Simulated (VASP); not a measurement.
All values below come from LDA (Ceperley-Alder, Perdew-Zunger), VASP's LDA PAW potentials (set 64) (plane waves; VASP 6.6.1).

The input files of a VASP run:

KPOINTS:
```
K-points
0
Gamma
 12 12 12
0 0 0
```

**INCAR**
```
LREAL  =  F   # projection in real space or not
LMAXMIX  =  4   # l cut-off of mixed one-centre charges
LASPH  =  T   # aspherical one-centre terms
LORBIT  =  10
SIGMA  =  0.1   # width (eV)
NSW  =  60   # most ionic steps
NELM  =  100   # most electronic steps
ISPIN  =  2
ISMEAR  =  1   # Methfessel-Paxton
SYSTEM  =  FeCo
ISIF  =  3
ENCUT  =  400
LCHARG  =  F
EDIFF  =  1E-6
PREC  =  Accurate
ALGO  =  Normal
IBRION  =  2   # conjugate gradients
LWAVE  =  F
EDIFFG  =  -0.01   # ionic stop
```

File POSCAR:
```
FeCo
1
    2.8390300000     0.0000000000     0.0000000000
    0.0000000000     2.8390300000     0.0000000000
    0.0000000000     0.0000000000     2.8390300000
Fe Co
1 1
Direct
  0.0000000000   0.0000000000   0.0000000000
  0.5000000000   0.5000000000   0.5000000000
```

POTCAR, in this order: Fe Co (LDA.64 set). Program: vasp_std. The INCAR's line for the spin-polarised start is left out here.

Energy and stress use the plane-wave basis of the starting cell. The run has a spin-polarised start.

**Question.** Estimate the energy per atom (σ→0), cell moment, volume per atom, band gap (on the k-mesh).

**Answer.** 
The energy per atom (σ→0) is -8.639 eV/atom and the cell moment is 4.26 μB. The band gap (on the k-mesh) comes out as none (metal, semimetal or under 0.01 eV). The volume per atom is 10.51 Å^3/atom.

**OSZICAR**
```
...
DAV:   1    -0.172782164565E+02   -0.11839E-02   -0.15934E-02  4704   0.245E+00    0.298E-01
DAV:   2    -0.172790613455E+02   -0.84489E-03   -0.13997E-02  5116   0.297E+00    0.639E-01
DAV:   3    -0.172775194108E+02    0.15419E-02   -0.12831E-02  5326   0.319E+00    0.309E-01
DAV:   4    -0.172771751711E+02    0.34424E-03   -0.10732E-03  5952   0.904E-01    0.754E-02
DAV:   5    -0.172771662767E+02    0.88944E-05   -0.51231E-05  5046   0.888E-02    0.285E-02
DAV:   6    -0.172771552894E+02    0.10987E-04   -0.60495E-06  5244   0.480E-02    0.602E-03
DAV:   7    -0.172771553607E+02   -0.71383E-07   -0.16817E-06  2898   0.148E-02
   4 F= -.17277155E+02 E0= -.17277118E+02  d E =-.105829E+00  mag=     4.2559
```

The structure comes from a computed database's FeCo entry (Pm-3m); how it stands against other phases isn't given here. This run relaxes it. Symmetry was kept, so distortions that lower it aren't found.
